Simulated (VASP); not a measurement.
# ZrBr2 (R-3m) in VASP: single point with PBE

Aim: the single point of ZrBr2 with PBE.

All numbers are computed with VASP 6.6.1; they aren't measurements. Logs are shortened: lines on timing, memory, paths and dates and some standing lists are left out, and cuts for length are marked.

## 1. The structure

Symmetry: R-3m, No. 166, trigonal system. Conventional cell: a = 4.616 Å, b = 4.616 Å, c = 11.391 Å, α = 90.00°, β = 90.00°, γ = 120.00°. Around Zr (site symmetry -3m) lie 8 Br at 2.83 Å. Br (site symmetry 3m) has 4 Zr at 2.83 Å and 3 Br at 3.26 Å as nearest neighbours.

The cell was built by a generator and needn't be a form met in nature.

## 2. Single point, PBE

Contents of INCAR:

```
ALGO = Fast
EDIFF = 1E-6
ENCUT = 520
GGA = PE
ISIF = 2
ISMEAR = 0
LASPH = True
LCHARG = True
LELF = True
LREAL = False
LVHAR = True
LWAVE = False
NBANDS = 20
NELM = 100
PREC = Accurate
SIGMA = 0.1
```

Contents of KPOINTS:

```
k-points
0
Gamma
  6 6 6
```

Contents of POSCAR:

```
ZrBr2
1.0
    2.3077570100      1.3323841300      3.7969845000
   -2.3077570100      1.3323841300      3.7969845000
    0.0000000000     -2.6647682600      3.7969845000
Zr Br
1 2
Direct
    0.0000000000      0.0000000000      0.0000000000
    0.2487566200      0.2487566200      0.2487566200
    0.7512433800      0.7512433800      0.7512433800
```

Potentials or basis: VASP PAW PBE potentials, release 64 (Zr_sv, Br).

Started as:

```bash
$ cat potpaw_PBE.64/Zr_sv/POTCAR potpaw_PBE.64/Br/POTCAR > POTCAR
$ mpirun -np 1 vasp_std > vasp.out
```

OUTCAR:

```text
EDIFF = 1E-6
   ENCUT = 520
   GGA = PE
   ISIF = 2
   ISMEAR = 0
   LASPH = True
   LREAL = False
   NELM = 100
   PREC = Accurate

 ion  position               nearest neighbor table
   1  0.000  0.000  0.000-   3 2.83   2 2.83   3 2.83   3 2.83   2 2.83   2 2.83   3 2.83   2 2.83

   2  0.249  0.249  0.249-   1 2.83   1 2.83   1 2.83   1 2.83
   3  0.751  0.751  0.751-   1 2.83   1 2.83   1 2.83   1 2.83

  LATTYP: Found a trigonal (rhomboedric) cell.
 ALAT       =     4.6387585818
 COS(alpha) =     0.5049983902

  Lattice vectors:

 A1 = (   2.3077570100,   1.3323841300,   3.7969845000)
 A2 = (  -2.3077570100,   1.3323841300,   3.7969845000)
 A3 = (   0.0000000000,  -2.6647682600,   3.7969845000)

Analysis of symmetry for initial positions (statically):
=====================================================================
 Subroutine PRICEL returns:
 Original cell was already a primitive cell.

 Routine SETGRP: Setting up the symmetry group for a
 trigonal (rhombohedral) supercell.

 Subroutine GETGRP returns: Found 12 space group operations
 (whereof 12 operations were pure point group operations)
 out of a pool of 12 trial point group operations.

The static configuration has the point symmetry D_3d.

Analysis of symmetry for dynamics (positions and initial velocities):
=====================================================================
 Subroutine PRICEL returns:
 Original cell was already a primitive cell.

 Routine SETGRP: Setting up the symmetry group for a
 trigonal (rhombohedral) supercell.

 Subroutine GETGRP returns: Found 12 space group operations
 (whereof 12 operations were pure point group operations)
 out of a pool of 12 trial point group operations.

The dynamic configuration has the point symmetry D_3d.

 Subroutine INISYM returns: Found 12 space group operations
 (whereof 12 operations are pure point group operations),
 and found     1 'primitive' translations

----------------------------------------------------------------------------------------

                                     Primitive cell

  volume of cell :      70.0502

  direct lattice vectors                    reciprocal lattice vectors
     2.307757010  1.332384130  3.796984500     0.216660592  0.125089051  0.087788963
    -2.307757010  1.332384130  3.796984500    -0.216660592  0.125089051  0.087788963
     0.000000000 -2.664768260  3.796984500     0.000000000 -0.250178102  0.087788963

  length of vectors
     4.638758582  4.638758582  4.638758581     0.265133900  0.265133900  0.265133900

  position of ions in fractional coordinates (direct lattice)
     0.000000000  0.000000000  0.000000000
     0.248756620  0.248756620  0.248756620
     0.751243380  0.751243380  0.751243380

  ion indices of the primitive-cell ions
   primitive index   ion index
                 1           1
                 2           2
                 3           3

----------------------------------------------------------------------------------------

 KPOINTS: k-points

Automatic generation of k-mesh.
 Grid dimensions read from file:
 generate k-points for:    6    6    6

 Generating k-lattice:

  Cartesian coordinates                     Fractional coordinates (reciprocal lattice)
     0.036110099  0.020848175  0.014631494     0.166666667  0.000000000  0.000000000
    -0.036110099  0.020848175  0.014631494     0.000000000  0.166666667  0.000000000
     0.000000000 -0.041696350  0.014631494     0.000000000  0.000000000  0.166666667

  Length of vectors
     0.044188983  0.044188983  0.044188983

  Shift w.r.t. Gamma in fractional coordinates (k-lattice)
     0.000000000  0.000000000  0.000000000

 Subroutine IBZKPT returns following result:
 ===========================================

 Found     32 irreducible k-points:

 Following reciprocal coordinates:
            Coordinates               Weight
  0.000000  0.000000  0.000000      1.000000
  0.166667  0.000000  0.000000      6.000000
  0.333333  0.000000  0.000000      6.000000
  0.500000 -0.000000  0.000000      3.000000
  0.166667  0.166667  0.000000      6.000000
  0.333333  0.166667  0.000000     12.000000
[... 16 lines left out ...]
  0.500000  0.500000  0.166667      6.000000
 -0.333333  0.500000  0.166667     12.000000
 [... further k-points ...]
   k-points           NKPTS =     32   k-points in BZ     NKDIM =     32   number of bands    NBANDS=     20
   number of dos      NEDOS =    301   number of ions     NIONS =      3
   total plane-waves  NPLWV =  46656
   dimension x,y,z NGX =    36 NGY =   36 NGZ =   36
   dimension x,y,z NGXF=    72 NGYF=   72 NGZF=   72
   ions per type =               1   2
   NGX,Y,Z   is equivalent  to a cutoff of  12.90, 12.90, 12.90 a.u.
   NGXF,Y,Z  is equivalent  to a cutoff of  25.80, 25.80, 25.80 a.u.
 SYSTEM =  unknown system
   PREC   = accura    normal or accurate (medium, high low for compatibility)
   ISTART =      0    job   : 0-new  1-cont  2-samecut
   ICHARG =      2    charge: 1-file 2-atom 10-const
   ISPIN  =      1    spin polarized calculation?
   LNONCOLLINEAR =      F non collinear calculations
   LSORBIT =      F    spin-orbit coupling
   LASPH  =      T    aspherical Exc in radial PAW
   ENCUT  =  520.0 eV  38.22 Ry    6.18 a.u.   8.63  8.63  8.63*2*pi/ulx,y,z
   NELM   =    100;   NELMIN=  2; NELMDL= -5     # of ELM steps
   EDIFF  = 0.1E-05   stopping-criterion for ELM
   LREAL  =      F    real-space projection
   EDIFFG = 0.1E-04   stopping-criterion for IOM
   NSW    =      0    number of steps for IOM
   IBRION =     -1    ionic relax: 0-MD 1-quasi-New 2-CG
   NFREE  =      0    steps in history (QN), initial steepest desc. (CG)
   ISIF   =      2    stress and relaxation
   ISYM   =      2    0-nonsym 1-usesym 2-fastsym
   POTIM  = 0.5000    time-step for ionic-motion
   TEBEG  =    0.0;   TEEND  =   0.0 temperature during run
   PSTRESS=    0.0 pullay stress
   NELECT =      26.0000    total number of electrons
   NUPDOWN=      -1.0000    fix difference up-down
   EMIN   =  10.00;   EMAX   =-10.00  energy-range for DOS
   EFERMI =   0.00;   METHOD = LEGACY
   ISMEAR =     0;   SIGMA  =   0.10  broadening in eV -4-tet -1-fermi 0-gaus
   EFERMI_NEDOS =   21; number of points for ismear=-14 and -15
   IALGO  =     68    algorithm
   IMIX   =      4    mixing-type and parameters
     AMIX     =   0.40;   BMIX     =  1.00
     AMIX_MAG =   1.60;   BMIX_MAG =  1.00
  volume/ion in A,a.u.               =      23.35       157.57
  Fermi-wavevector in a.u.,A,eV,Ry     =   1.176511  2.223284 18.832894  1.384179
  Thomas-Fermi vector in A             =   2.312874
   LORBIT       =      0    0 simple, 1 ext, 2 COOP (PROOUT), +10 PAW based schemes
   GGA     = PE    functional components
   LHFCALC =     F    Hartree Fock is set to
   AEXX    =    0.0000 exact exchange contribution
   IVDW    =     0    specifies the selected vdW correction
   LEPSILON=     F    determine dielectric tensor
   LRPA    =     F    only Hartree local field effects (RPA)
 non-spin polarized calculation
 RMM-DIIS sequential band-by-band and
 Gauss-broadening in eV      SIGMA  =   0.10
  energy-cutoff  :      520.00
  volume of cell :       70.05
 maximum number of plane-waves:      1905
 NGX is ok and might be reduce to    36
   NGX = 17   NGY = 17   NGZ = 17

 number of electron      25.9999999 magnetization

 Free energy of the ion-electron system (eV)
  ---------------------------------------------------
  ext. energy  EPLUGINS =         0.00000000
  ---------------------------------------------------
  free energy    TOTEN  =       -13.58178506 eV

  energy without entropy =      -13.54992268  energy(sigma->0) =      -13.56585387

 E-fermi :   7.3336     XC(G=0): -10.0188

 val. band max:        7.3298824279   @ k =   0.3333   0.3333   0.3333
 cond. band min:       7.3347896012   @ k =   0.5000   0.1667   0.0000
 fundamental gap:      0.0049071734
 Fermi energy:         7.3335654159

 k-point     1 :       0.0000    0.0000    0.0000
  band No.  band energies     occupation
      1     -42.7308      2.00000
      2     -20.8068      2.00000
      3     -20.8068      2.00000
      4     -20.7973      2.00000
      5     -11.0331      2.00000
      6      -9.0928      2.00000
[... 12 lines left out ...]
     19      10.8676      0.00000
     20      10.8682      0.00000

 k-point     2 :       0.1667    0.0000    0.0000
  band No.  band energies     occupation
      1     -42.7305      2.00000
      2     -20.8206      2.00000
      3     -20.8084      2.00000
      4     -20.7995      2.00000
      5     -10.8804      2.00000
      6      -9.2500      2.00000
[... 12 lines left out ...]
     19      11.7945      0.00000
     20      11.8498      0.00000

 k-point     3 :       0.3333    0.0000    0.0000
  band No.  band energies     occupation
      1     -42.7297      2.00000
      2     -20.8489      2.00000
      3     -20.8117      2.00000
      4     -20.8029      2.00000
      5     -10.5074      2.00000
      6      -9.6035      2.00000
[... 12 lines left out ...]
     19      12.0445      0.00000
     20      13.2205      0.00000

 k-point     4 :       0.5000   -0.0000    0.0000
  band No.  band energies     occupation
      1     -42.7294      2.00000
      2     -20.8629      2.00000
      3     -20.8134      2.00000
      4     -20.8046      2.00000
      5     -10.1762      2.00000
      6      -9.9114      2.00000
[... 12 lines left out ...]
     19      12.5767      0.00000
     20      14.3162      0.00000

 k-point     5 :       0.1667    0.1667    0.0000
  band No.  band energies     occupation
      1     -42.7304      2.00000
      2     -20.8209      2.00000
      3     -20.8105      2.00000
      4     -20.8030      2.00000
      5     -10.8318      2.00000
      6      -9.2911      2.00000
[... 12 lines left out ...]
     19      10.6853      0.00000
     20      12.7828      0.00000

 k-point     6 :       0.3333    0.1667    0.0000
  band No.  band energies     occupation
      1     -42.7297      2.00000
      2     -20.8415      2.00000
      3     -20.8155      2.00000
      4     -20.8066      2.00000
      5     -10.5419      2.00000
      6      -9.5474      2.00000
[... 12 lines left out ...]
     19      11.5777      0.00000
     20      13.6215      0.00000

 k-point     7 :       0.5000    0.1667    0.0000
  band No.  band energies     occupation
      1     -42.7292      2.00000
      2     -20.8569      2.00000
      3     -20.8218      2.00000
      4     -20.8080      2.00000
      5     -10.1795      2.00000
      6      -9.8666      2.00000
[... 12 lines left out ...]
     19      12.3388      0.00000
     20      14.1398      0.00000
[... 277 lines left out ...]
 k-point    20 :       0.5000    0.3333    0.1667
  band No.  band energies     occupation
      1     -42.7293      2.00000
      2     -20.8468      2.00000
      3     -20.8245      2.00000
      4     -20.8152      2.00000
      5     -10.2712      2.00000
      6      -9.7529      2.00000
[... 12 lines left out ...]
     19      12.1475      0.00000
     20      14.6162      0.00000

 k-point    21 :      -0.3333    0.3333    0.1667
  band No.  band energies     occupation
      1     -42.7290      2.00000
      2     -20.8511      2.00000
      3     -20.8320      2.00000
      4     -20.8150      2.00000
      5     -10.0328      2.00000
      6      -9.9497      2.00000
[... 12 lines left out ...]
     19      12.4247      0.00000
     20      14.2635      0.00000

 k-point    22 :      -0.1667    0.3333    0.1667
  band No.  band energies     occupation
      1     -42.7292      2.00000
      2     -20.8511      2.00000
      3     -20.8259      2.00000
      4     -20.8097      2.00000
      5     -10.2705      2.00000
      6      -9.7537      2.00000
[... 12 lines left out ...]
     19      12.1637      0.00000
     20      14.4509      0.00000

 k-point    23 :       0.5000    0.5000    0.1667
  band No.  band energies     occupation
      1     -42.7290      2.00000
      2     -20.8565      2.00000
      3     -20.8219      2.00000
      4     -20.8196      2.00000
      5     -10.1536      2.00000
      6      -9.8130      2.00000
[... 12 lines left out ...]
     19      12.5489      0.00000
     20      13.5860      0.00000

 k-point    24 :      -0.3333    0.5000    0.1667
  band No.  band energies     occupation
      1     -42.7289      2.00000
      2     -20.8551      2.00000
      3     -20.8312      2.00000
      4     -20.8176      2.00000
      5     -10.0538      2.00000
      6      -9.8878      2.00000
[... 12 lines left out ...]
     19      12.9472      0.00000
     20      13.0580      0.00000

 [... further k-points ...]

------------------------ aborting loop because EDIFF is reached ----------------------------------------

  FORCE on cell =-STRESS in cart. coord.  units (eV):
  Direction    XX          YY          ZZ          XY          YZ          ZX
  --------------------------------------------------------------------------------------
  -------------------------------------------------------------------------------------
  Total        2.4869976      2.4869976      2.6455871      0.0000000      0.0000000      0.0000000
  in kB       56.8821957     56.8821956     60.5094263      0.0000000      0.0000000      0.0000000
  external PRESSURE =      58.0912725 kB  Pullay stress =       0.0000000 kB

 VOLUME and BASIS-vectors are now :
 -----------------------------------------------------------------------------
  energy-cutoff  :      520.00
  volume of cell :       70.05
      direct lattice vectors                 reciprocal lattice vectors
     2.307757010  1.332384130  3.796984500     0.216660592  0.125089051  0.087788963
    -2.307757010  1.332384130  3.796984500    -0.216660592  0.125089051  0.087788963
     0.000000000 -2.664768260  3.796984500     0.000000000 -0.250178102  0.087788963

 POSITION                                       TOTAL-FORCE (eV/Angst)
 -----------------------------------------------------------------------------------
      0.00000      0.00000      0.00000         0.000000      0.000000      0.000000
      0.00000      0.00000      2.83358         0.000000     -0.000000      0.049583
      0.00000      0.00000      8.55738         0.000000     -0.000000     -0.049583
 -----------------------------------------------------------------------------------
    total drift:                                0.000000      0.000000      0.000000

  FREE ENERGIE OF THE ION-ELECTRON SYSTEM (eV)
  ---------------------------------------------------
  free  energy   TOTEN  =       -13.5817850628 eV

  energy  without entropy=      -13.5499226807  energy(sigma->0) =      -13.56585387
```

It took 70 s on 1 thread of Intel Xeon Platinum 8375C at 2.90GHz (Ice Lake), shared host; peak memory 0.22 GiB.

Results:

- Free energy: -13.5818 eV
- Pressure: 5.8 GPa
- Largest force: 0.050 eV/Å
- Band gap on the k mesh: none (metal or under the smearing width)

Forces on the atoms (eV/Å):
```
Zr   0.000  0.000  0.000
Br   0.000  0.000  0.050
Br   0.000  0.000 -0.050
```
